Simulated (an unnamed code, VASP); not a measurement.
**ZrCl4: VASP beside the unnamed code**

One calculation is typed for both programs; each brings its own data sets. How far apart do they land? The cell is taken from a series of runs on this material, whose earlier steps may have relaxed, scaled, displaced or heated it; both programs get it as it stands.

Calculated with the unnamed code; plane waves, with VASP 6.6.1 beside it; HSE06 with D3(BJ).

**1. The starting structure**

The cell holds 5 atoms: 1 Zr and 4 Cl. Cell: a = 14.000 Å, b = 14.300 Å, c = 14.600 Å, α = 90.0°, β = 90.0°, γ = 90.0°. As first built, before any earlier steps moved the atoms or strained the cell (in the runner's words): one molecule of ZrCl4 in a box of 14 x 14.3 x 14.6 A, bonds from typed starting values. Vacuum lies along a, b and c.

**2. The unnamed code: single point, HSE06 with D3(BJ)**

The unnamed code runs on its default PAW (the set named soft_2) files.

With cell and atoms fixed, the geometry can't cause a difference; cores, projectors, grids and the points listed under the comparison can.

input.yaml

```yaml
crystal:
  lattice:
    - [14.0, 0.0, 0.0]
    - [0.0, 14.3, 0.0]
    - [0.0, 0.0, 14.6]
  atoms:
    - { symbol: Zr, position: [0.46135, 0.5001, 0.55221] }
    - { symbol: Cl, position: [0.46075, 0.49926, 0.39273] }
    - { symbol: Cl, position: [0.61825, 0.49991, 0.60513] }
    - { symbol: Cl, position: [0.3836, 0.63359, 0.60477] }
    - { symbol: Cl, position: [0.38235, 0.36794, 0.60638] }
kpoints:
  mp_grid: { grid: [1, 1, 1] }
hamiltonian:
  xc: hse06
  dispersion: d3bj
scf:
  occupations: { method: fermi_dirac, width: 0.01 }
output:
  forces: true
```

On the command line:

```
$ dft run input.yaml --threads 6 --pin off --max-ram 102400MiB --backend cuda --events-out ev --progress --plain --runs-dir out
```

Numbers of over 12 decimals in the logs are rounded to 6 here.

The program printed:

```text
Engine: dft, x86_64-unknown-linux-gnu
Pseudopotentials: kind: paw
Pseudopotential: Zr, paw, valence charge 12, recommended cutoff 420 eV (normal), Zr.paw
Pseudopotential: Cl, paw, valence charge 7, recommended cutoff 420 eV (normal), Cl.paw
Functional definition: HSE06
  parameter a = 0.25
  parameter omega = 0.11/bohr
  exchange = pbe_x - a*pbe_x_sr(omega) + a*exact_x_sr(omega)
  correlation = pbe_c
device memory: the entry about to start is reckoned to put 2.9 GiB on a device that reports 66.1 GiB free
GPU FFT provider: cuFFT
GPU libraries: cuBLAS 13.8.2, cuFFT 12.4.0, cuSOLVER 12.3.4
Crystal: 5 atoms, lattice volume = 2922.920 Å³
Basis set: ecut = 420 eV, 57165 PW (Γ), exchange–correlation on 192×192×200 points (8 copies of the dense FFT grid, shifted against one another)
Bands: 25, of which v1, the nominal top of the filled ones, is band 20 counted from 1 (19 counted from 0)
Symmetry: 1 space group operations
Space group: P1 (ITA 1), of the structure as read, at distance tolerance 1.4e-4 Å
k-points: 1
Non-local potential: Zr, projectors of the file, l = 0: 3, l = 1: 2, l = 2: 2, l = 3: 2
Non-local potential: Cl, projectors of the file, l = 0: 2, l = 1: 2, l = 2: 2
PAW form: soft (Blöchl's): semilocal exchange-correlation on the pseudo side does not see the compensation charge
PAW frozen core: Zr, regenerated for the run's functional, and the local potential with it (the file was generated under x = pbe(κ = 0.804, μ = 0.219515), c = pbe(β = 0.066725))
PAW frozen core: Cl, regenerated for the run's functional, and the local potential with it (the file was generated under x = pbe(κ = 0.804, μ = 0.219515), c = pbe(β = 0.066725))
PAW one-centre angular grid: Zr, 590 points (default); XC on 64 Gauss nodes
PAW one-centre angular grid: Cl, 110 points (default); XC on 64 Gauss nodes
Initial density: superposition of atomic densities (neutral atoms: chi_scale 0, normalization atom), corrected by the library's trained network
Initial wavefunctions: pseudopotential atomic-orbital guess
GPU buffer pool allocated for 921600 grid points (all kernels)
GPU transforms: local potential and band sums: pruned to the plane-wave sphere, on 96×96×100
Functional: x = pbe(κ = 0.804, μ = 0.219515), c = pbe(β = 0.066725), warm-up for x = pbe(κ = 0.804, μ = 0.219515) + 0.25 (exact − pbe) at short range (hse, ω = 0.207870 Å⁻¹), c = pbe(β = 0.066725); HSE06 as pw.x's `hse` composes it (authors' and Libxc's form: `xc: wpbeh`)
SCF iter   1: F=—  HF=-8510.822807 eV  |F-HF|=—  |Δ(HF+E_count)|=         —  Δρ=3.44e-4  dr2=9.18e-3  ethr=1.77e-3  ⟨swp⟩=6.0  Hψ=105  notcnv=0
preconditioner: auto → none  [insulator: Δε(μ)=4.789 eV  Ē_g=8.939 eV  σ=0.010 eV  W_gap=1.00  n_scr=120 (ndim 8)  ℏωp=3.9 eV  f_vac=0.904  D(μ)=0.00/eV (n_scr^D=0)]
SCF iter   2: F=—  HF=-8510.826223 eV  |F-HF|=—  |Δ(HF+E_count)|=   3.42e-3  Δρ=2.11e-4  dr2=2.72e-3  ethr=2.29e-5  ⟨swp⟩=5.0  Hψ=75  notcnv=0
SCF iter   3: F=-8510.828704 eV  HF=-8510.828236 eV  |F-HF|=4.68e-4  |Δ(HF+E_count)|=   2.01e-3  Δρ=1.43e-4  dr2=1.65e-3  ethr=6.80e-6  ⟨swp⟩=4.0  Hψ=70  notcnv=0
SCF 1 stopped early in 3 iterations: F = -8510.828704 eV  dr2 = 1.65e-3
  greatest PAW one-centre occupation: 0.995 electrons in one spin orbital (limit 2), on the Zr atom at site 0 (counted from 0), in its partial waves of l = 0
device memory: the entry about to start is reckoned to put 4.8 GiB (of the 4.9 GiB reckoned in all, the device holds 0.1 GiB already) on a device that reports 66.0 GiB free
GPU FFT provider: cuFFT
GPU libraries: cuBLAS 13.8.2, cuFFT 12.4.0, cuSOLVER 12.3.4
Initial density: handed on by an earlier stage of this run
Initial wavefunctions: those handed on with the density
GPU buffer pool allocated for 921600 grid points (all kernels)
GPU transforms: local potential and band sums: pruned to the plane-wave sphere, on 96×96×100
Functional: x = pbe(κ = 0.804, μ = 0.219515) + 0.25 (exact − pbe) at short range (hse, ω = 0.207870 Å⁻¹), c = pbe(β = 0.066725); HSE06 as pw.x's `hse` composes it (authors' and Libxc's form: `xc: wpbeh`)
Exchange kernel: α = 0.2500, screened, ω = 0.2079 Å⁻¹, Wigner–Seitz truncation, v(0) = 1020.6260 eV·Å³, q-mesh 1×1×1, nearest image of the exchange supercell L = 14.00 Å, pair-density grid 64×64×64, without the augmentation charges, whose exchange is taken in its separable form (sized by the pseudopotential files, 96×96×100 at the most)
Frozen-core exchange: fock
SCF iter   1: F=—  HF=-8516.055148 eV  |F-HF|=—  |Δ(HF+E_count)|=         —  Δρ=1.71e-3  dr2=2.67e-1  ethr=4.13e-5  ⟨swp⟩=6.0  Hψ=100  notcnv=0
preconditioner: auto → none  [insulator: Δε(μ)=6.518 eV  Ē_g=7.754 eV  σ=0.010 eV  W_gap=1.00  n_scr=120 (ndim 8)  ℏωp=3.4 eV  f_vac=0.903  D(μ)=0.00/eV (n_scr^D=0)]
SCF iter   2: F=—  HF=-8516.029886 eV  |F-HF|=—  |Δ(HF+E_count)|=   2.53e-2  Δρ=1.44e-3  dr2=1.96e-1  ethr=4.13e-5  ⟨swp⟩=6.0  Hψ=98  notcnv=0
SCF iter   3: F=—  HF=-8515.989331 eV  |F-HF|=—  |Δ(HF+E_count)|=   4.06e-2  Δρ=3.42e-4  dr2=3.94e-3  ethr=4.13e-5  ⟨swp⟩=5.0  Hψ=83  notcnv=0
SCF iter   4: F=—  HF=-8515.999302 eV  |F-HF|=—  |Δ(HF+E_count)|=   9.97e-3  Δρ=1.50e-4  dr2=7.36e-4  ethr=6.38e-6  ⟨swp⟩=3.0  Hψ=74  notcnv=0
iter 5 solved again at ethr=5.18e-8 eV; its pass at ethr=1.64e-6 eV (dr2=2.07e-5 eV) is discarded
SCF iter   5: F=—  HF=-8515.999172 eV  |F-HF|=—  |Δ(HF+E_count)|=   1.30e-4  Δρ=3.50e-5  dr2=3.19e-5  ethr=5.18e-8  ⟨swp⟩=3.0  Hψ=115  notcnv=0
SCF iter   6: F=—  HF=-8515.999285 eV  |F-HF|=—  |Δ(HF+E_count)|=   1.14e-4  Δρ=1.79e-5  dr2=9.14e-6  ethr=5.18e-8  ⟨swp⟩=3.0  Hψ=65  notcnv=0
SCF iter   7: F=-8515.999283 eV  HF=-8515.999283 eV  |F-HF|=6.85e-8  |Δ(HF+E_count)|=   2.39e-6  Δρ=2.87e-6  dr2=4.98e-7  ethr=2.21e-8  ⟨swp⟩=3.0  Hψ=55  notcnv=0
SCF 2 stopped early in 7 iterations: F = -8515.999283 eV  dr2 = 4.98e-7
  Residual-converged pass: ⟨swp⟩=4.0  Hψ=67  notcnv=0  max |occ|·‖R‖ = 5.5e-6 eV (tolerance 6.7e-6 eV)  dr2=4.98e-7  dr2_onsite=1.01e-8  max |Δocc| = 0.0e0
  greatest PAW one-centre occupation: 0.993 electrons in one spin orbital (limit 2), on the Zr atom at site 0 (counted from 0), in its partial waves of l = 0
hybrid outer 1: dexx = +1.149e-2 eV, tail = 5.94e-6 eV
GPU FFT provider: cuFFT
GPU libraries: cuBLAS 13.8.2, cuFFT 12.4.0, cuSOLVER 12.3.4
GPU buffer pool allocated for 921600 grid points (all kernels)
GPU transforms: local potential and band sums: pruned to the plane-wave sphere, on 96×96×100
Exchange kernel: α = 0.2500, screened, ω = 0.2079 Å⁻¹, Wigner–Seitz truncation, v(0) = 1020.6260 eV·Å³, q-mesh 1×1×1, nearest image of the exchange supercell L = 14.00 Å, pair-density grid 64×64×64, without the augmentation charges, whose exchange is taken in its separable form (sized by the pseudopotential files, 96×96×100 at the most)
Frozen-core exchange: fock
SCF iter   1: F=—  HF=-8515.999250 eV  |F-HF|=—  |Δ(HF+E_count)|=         —  Δρ=3.66e-6  dr2=1.51e-7  ethr=7.43e-8  ⟨swp⟩=4.0  Hψ=57  notcnv=0
preconditioner: auto → none  [insulator: Δε(μ)=6.166 eV  Ē_g=7.473 eV  σ=0.010 eV  W_gap=1.00  n_scr=120 (ndim 8)  ℏωp=3.4 eV  f_vac=0.905  D(μ)=0.00/eV (n_scr^D=0)]
SCF iter   2: F=—  HF=-8515.999250 eV  |F-HF|=—  |Δ(HF+E_count)|=   5.24e-8  Δρ=1.88e-6  dr2=7.11e-8  ethr=3.62e-10  ⟨swp⟩=4.0  Hψ=69  notcnv=0
SCF iter   3: F=—  HF=-8515.999250 eV  |F-HF|=—  |Δ(HF+E_count)|=   7.85e-9  Δρ=5.62e-7  dr2=1.45e-8  ethr=1.62e-10  ⟨swp⟩=3.0  Hψ=49  notcnv=0
SCF iter   4: F=-8515.999250 eV  HF=-8515.999250 eV  |F-HF|=1.36e-9  |Δ(HF+E_count)|=   5.37e-8  Δρ=3.23e-7  dr2=2.44e-9  ethr=1.63e-11  ⟨swp⟩=4.0  Hψ=75  notcnv=0
SCF 3 converged in 4 iterations: F = -8515.999250 eV  dr2 = 2.44e-9
  Residual-converged pass: ⟨swp⟩=3.0  Hψ=59  notcnv=0  max |occ|·‖R‖ = 6.1e-7 eV (tolerance 7.0e-7 eV)  dr2=2.45e-9  dr2_onsite=1.72e-10  max |Δocc| = 0.0e0
hybrid outer 2: dexx = +9.621e-8 eV, tail = 6.49e-9 eV, Δε = 6.77e-4 eV (about 2.38e-5 eV left of the loop's levels), ΔF = 2.54e-3 eV/Å (tail 3.69e-4)
hybrid SCF converged: 2 outer / 11 inner (+3 warm-up), last move |dexx| = 9.62e-8 eV, tail = 6.49e-9 eV
Stability not checked: this state was not tested for a lower state beside it, because the functional holds exact exchange (a hybrid, or Hartree-Fock), whose exchange loop this test does not read (fock_operator; see scf.lower_state_search)
Free energy (F): -8515.999250 eV
Frozen-core exchange: fock
Harris-Foulkes:  -8515.999250 eV  (|F-HF|=1.36e-9)
Internal energy: -8515.999250 eV  (E = F + TS)
E sigma→0 (E₀):  -8515.999250 eV
Fermi energy:    -5.755331 eV
--- Per-component energies (eV) ---
  E_band       = -743.131994
  E_kinetic    = 971.749548
  E_local      = -7825.672189  (includes V_loc(G=0)·N_el)
  E_nonlocal   = 189.887674
  E_hartree    = 3361.776248
  E_xc         = -471.862915
  E_vxc        = -538.408324  (∫ρ·V_xc dr)
  E_exx        = -92.129562  (= α·E_x^exact, valence–valence)
  E_paw        = -5618.643882  (= ΣΔE_a)
  E_vpaw       = -79.981800  (= ΣTr[D̂ρ^β])
  E_aug_tail   = 0.000385  (compensation charges beyond the density's cutoff)
  E_ewald      = 969.940974
  E_disp       = -0.206832  (pairwise vdW)
  E_core_change = -0.838699  (= ΣΔE_core)
  E_smearing   = -0.000000  (= −TS)
  E_closure    = 0.000000  (closes the sum)
  Σ components = -8515.999250   (vs F -8515.999250, Δ=1.82e-12)
--- Forces (eV/Å), atoms counted from 1 ---
  atom   1  Zr    -0.00116548    -0.00121593     0.00002925
  atom   2  Cl     0.00316500    -0.00027287     0.21945468
  atom   3  Cl    -0.20728765    -0.00130425    -0.07484770
  atom   4  Cl     0.09967245    -0.17245659    -0.06976057
  atom   5  Cl     0.10570130     0.17525938    -0.07486939
  max |Σ_I F_I| component: 8.56e-5 eV/Å
--- Band table (eV) ---
  k-point 0: bands = [... 16 lower, -9.3603, -8.8412, -8.8406, -8.8400, -2.6742, -2.6741]
  guard bands above this table: 3 of the run's 25 bands. The solve was not asked for them (output.publish_guard_bands: true or output.eigenvalues: true publishes all)
```

Run time: 6.9 s. Hardware: 1 × NVIDIA H100 80GB HBM3 with 6 threads of AMD EPYC 7R13 (Zen 3), shared host; peak memory 1.8 GiB.

**3. VASP: single point, HSE06 with D3(BJ)**

The same cell, functional, mesh and smearing now go to VASP, with its own data sets.

Lines of VASP's logs that name or quote its potential files are left out.

The run reads the wave functions of an earlier VASP run, which isn't shown here.

INCAR

```
SYSTEM = ZrCl4
PREC = Accurate
ENCUT = 540
EDIFF = 1E-06
NELM = 100
ISMEAR = -1
SIGMA = 0.01
LREAL = .FALSE.
ALGO = Normal
LHFCALC = .TRUE.
AEXX = 0.25
GGA = PE
HFSCREEN = 0.208
IVDW = 12
VDW_S6 = 1
VDW_S8 = 2.31
VDW_A1 = 0.383
VDW_A2 = 5.685
LASPH = .TRUE.
NBANDS = 26
PRECFOCK = Fast
LORBIT = 11
LWAVE = .FALSE.
LCHARG = .FALSE.
ISIF = 2
```

POSCAR

```
ZrCl4
1.0
   14.0000000000      0.0000000000      0.0000000000
    0.0000000000     14.3000000000      0.0000000000
    0.0000000000      0.0000000000     14.6000000000
Zr Cl
1 4
Direct
    0.4613500000      0.5001000000      0.5522100000
    0.4607500000      0.4992600000      0.3927300000
    0.6182500000      0.4999100000      0.6051300000
    0.3836000000      0.6335900000      0.6047700000
    0.3823500000      0.3679400000      0.6063800000
```

KPOINTS

```
Automatic mesh
0
Gamma
1 1 1
0 0 0
```

PAW data sets: Zr_sv and Cl_h (PBE family, release 64).

On the command line:

```
$ export OMP_NUM_THREADS=3
$ mpirun -np 1 vasp_gam
```

The program printed:

```text
[banner, memory and clock lines left out]
running    1 mpi-ranks, on    1 nodes
 distrk:  each k-point on    1 cores,    1 groups
 distr:  one band on    1 cores,    1 groups
 Offloading initialized ...    1 GPUs detected
 POSCAR found type information on POSCAR ZrCl
 POSCAR found :  2 types and       5 ions
 LDA part: xc-table for (Slater+PW92), standard interpolation
 found WAVECAR, reading the header
 POSCAR, INCAR and KPOINTS ok, starting setup
 FFT: planning ... GRIDC
 FFT: planning ... GRID_SOFT
 FFT: planning ... GRID
 reading WAVECAR
 the WAVECAR file was read successfully
 initial charge from wavefunction
 entering main loop
       N       E                     dE             d eps       ncg     rms          rms(c)
DAV:   1    -0.297822598598E+02   -0.29782E+02   -0.59836E-01    62   0.639E+00    0.326E+00
DAV:   2    -0.297405581224E+02    0.41702E-01   -0.75556E-02    62   0.229E+00    0.199E+00
DAV:   3    -0.297380254093E+02    0.25327E-02   -0.23557E-02    62   0.105E+00    0.120E+00
DAV:   4    -0.297382958378E+02   -0.27043E-03   -0.32293E-03    70   0.323E-01    0.697E-01
DAV:   5    -0.297379200437E+02    0.37579E-03   -0.12824E-03    62   0.214E-01    0.378E-01
DAV:   6    -0.297379963070E+02   -0.76263E-04   -0.37149E-04    62   0.102E-01    0.202E-01
DAV:   7    -0.297380090701E+02   -0.12763E-04   -0.25904E-05    72   0.366E-02    0.118E-01
DAV:   8    -0.297380269393E+02   -0.17869E-04   -0.67870E-06    70   0.172E-02    0.687E-02
DAV:   9    -0.297380411967E+02   -0.14257E-04   -0.17818E-06    54   0.986E-03    0.387E-02
DAV:  10    -0.297380514891E+02   -0.10292E-04   -0.10899E-06    54   0.747E-03    0.216E-02
DAV:  11    -0.297380590697E+02   -0.75806E-05   -0.45437E-07    46   0.457E-03    0.122E-02
DAV:  12    -0.297380647862E+02   -0.57166E-05   -0.30158E-07    46   0.305E-03    0.677E-03
DAV:  13    -0.297380692231E+02   -0.44368E-05   -0.18572E-07    30   0.232E-03    0.380E-03
DAV:  14    -0.297380727410E+02   -0.35179E-05   -0.14709E-07    46   0.178E-03    0.211E-03
DAV:  15    -0.297380755815E+02   -0.28404E-05   -0.92973E-08    30   0.137E-03    0.129E-03
DAV:  16    -0.297380779048E+02   -0.23233E-05   -0.71705E-08    38   0.113E-03    0.855E-04
DAV:  17    -0.297380798274E+02   -0.19226E-05   -0.50393E-08    30   0.902E-04    0.663E-04
DAV:  18    -0.297380814362E+02   -0.16089E-05   -0.38576E-08    46   0.769E-04    0.559E-04
DAV:  19    -0.297380827887E+02   -0.13524E-05   -0.28571E-08    30   0.625E-04    0.495E-04
DAV:  20    -0.297380839341E+02   -0.11454E-05   -0.20978E-08    30   0.543E-04    0.446E-04
DAV:  21    -0.297380849141E+02   -0.97997E-06   -0.17012E-08    30   0.451E-04
   1 F= -.29944907E+02 E0= -.29944907E+02  d E =-.493521E-15
```

From OUTCAR (step 3):

```text
ion  position               nearest neighbor table
   1  0.461  0.500  0.552-   4 2.33   5 2.33   2 2.33   3 2.33
   2  0.461  0.499  0.393-   1 2.33
   3  0.618  0.500  0.605-   1 2.33
   4  0.384  0.634  0.605-   1 2.33
   5  0.382  0.368  0.606-   1 2.33

  LATTYP: Found a simple orthorhombic cell.
 ALAT       =    14.0000000000
 B/A-ratio  =     1.0214285714
 C/A-ratio  =     1.0428571429

 Subroutine GETGRP returns: Found  1 space group operations
 (whereof  1 operations were pure point group operations)

The static configuration has the point symmetry C_1 .

 Found      1 irreducible k-points:

   k-points           NKPTS =      1   k-points in BZ     NKDIM =      1   number of bands    NBANDS=     26

   dimension x,y,z NGX =   108 NGY =  108 NGZ =  112
   dimension x,y,z NGXF=   216 NGYF=  216 NGZF=  224

   ENCUT  =  540.0 eV  39.69 Ry    6.30 a.u.  26.53 27.10 27.66*2*pi/ulx,y,z

   NELECT =      40.0000    total number of electrons

 k-points in reciprocal lattice and weights: Automatic mesh
   0.00000000  0.00000000  0.00000000       1.000

  exchange ACFDT corr.  =         0.00000000  see jH, gK, PRB 81, 115126

 average (electrostatic) potential at core
       1 -85.6015       2-150.7242       3-150.7239       4-150.7258       5-150.7241

 E-fermi :  -8.5390

 k-point     1 :       0.0000    0.0000    0.0000
  band No.  band energies     occupation
    ...
     16      -9.4252      2.00000
     17      -9.4238      2.00000
     18      -8.9050      2.00000
     19      -8.9043      2.00000
     20      -8.9038      2.00000
     21      -2.7345      0.00000
     22      -2.7344      0.00000
     23      -1.8960      0.00000
     24      -1.8954      0.00000
     25      -1.8945      0.00000
    ...

 Edisp (eV)   -0.20682

  Total      -0.67704    -0.66248    -0.70031    -0.00961     0.00585    -0.00776
  in kB      -0.37111    -0.36314    -0.38387    -0.00527     0.00321    -0.00425
  external pressure =       -0.37 kB  Pullay stress =        0.00 kB

  energy-cutoff  :      540.00
  volume of cell :     2922.92
      direct lattice vectors                 reciprocal lattice vectors
    14.000000000  0.000000000  0.000000000     0.071428571  0.000000000  0.000000000
     0.000000000 14.300000000  0.000000000     0.000000000  0.069930070  0.000000000
     0.000000000  0.000000000 14.600000000     0.000000000  0.000000000  0.068493151

 POSITION                                       TOTAL-FORCE (eV/Angst)
 -----------------------------------------------------------------------------------
      6.45890      7.15143      8.06227        -0.001545     -0.001552      0.000209
      6.45050      7.13942      5.73386         0.003610      0.000093      0.211448
      8.65550      7.14871      8.83490        -0.200686     -0.001493     -0.072209
      5.37040      9.06034      8.82964         0.096537     -0.165649     -0.067307
      5.35290      5.26154      8.85315         0.102084      0.168601     -0.072141
 -----------------------------------------------------------------------------------
    total drift:                                0.002328      0.001526     -0.000795

  FREE ENERGIE OF THE ION-ELECTRON SYSTEM (eV)
  ---------------------------------------------------
  free  energy   TOTEN  =       -29.9449072652 eV

  energy  without entropy=      -29.9449072652  energy(sigma->0) =      -29.94490727

 total charge
# of ion       s       p       d       tot
------------------------------------------
    1        2.196   6.021   1.431   9.648
    2        1.130   2.224   0.000   3.354
    3        1.130   2.224   0.000   3.354
    4        1.130   2.225   0.000   3.354
    5        1.130   2.224   0.000   3.354
--------------------------------------------------
tot          6.715  14.919   1.431  23.064
```

**4. Comparison**

Known differences besides the potentials themselves: exact exchange at q = 0 is treated differently, which shows on coarse meshes; VASP keeps PBE cores, the unnamed code makes them for the functional; the cutoff is 420 eV in the unnamed code and 540 eV in VASP; VASP takes a coarser grid for exact exchange (PRECFOCK = Fast). Total energies have different zeros and are not compared.

Compared:

```
              quantity  unnamed  VASP  difference
gap on the k mesh (eV)   6.166  6.169      -0.003
```

Forces (eV/Å; atoms numbered as in POSCAR):

```
atom         unnamed x, y, z            VASP x, y, z
 Zr1   -0.001, -0.001, 0.000   -0.002, -0.002, 0.000
 Cl2     0.003, 0.000, 0.219     0.004, 0.000, 0.211
 Cl3  -0.207, -0.001, -0.075  -0.201, -0.001, -0.072
 Cl4   0.100, -0.172, -0.070   0.097, -0.166, -0.067
 Cl5    0.106, 0.175, -0.075    0.102, 0.169, -0.072
```

The forces differ by 4.0 meV/Å r.m.s., which is 3.7 % of the r.m.s. force of 0.108 eV/Å (both taken over all components).

**5. Summary of results**

```yaml
r_m_s_force_difference_single_point_hse06_with_d3_bj: 4.0 meV/Å
```

The r.m.s. force difference is 4.0 meV/Å (single point, HSE06 with D3(BJ)), within the 12 meV/Å picked in this series as the mark of a large difference. How closely two codes agree says nothing of how well the functional describes the real material.

[Lines on the potential files, build, host, timing and source positions are cut from VASP's logs without a mark.]

[Logs are printed without paths, hosts, clocks, repeated set-up lines and the standing remarks that a program may print on its own settings, such as how far it seeks lower states.]

[Hosts, paths, dates, database ids (printed as entryN), source tags and the programs' standing remarks are cut or masked in the printed files.]

[VASP runs that did not converge can be left out without a line of their own.]
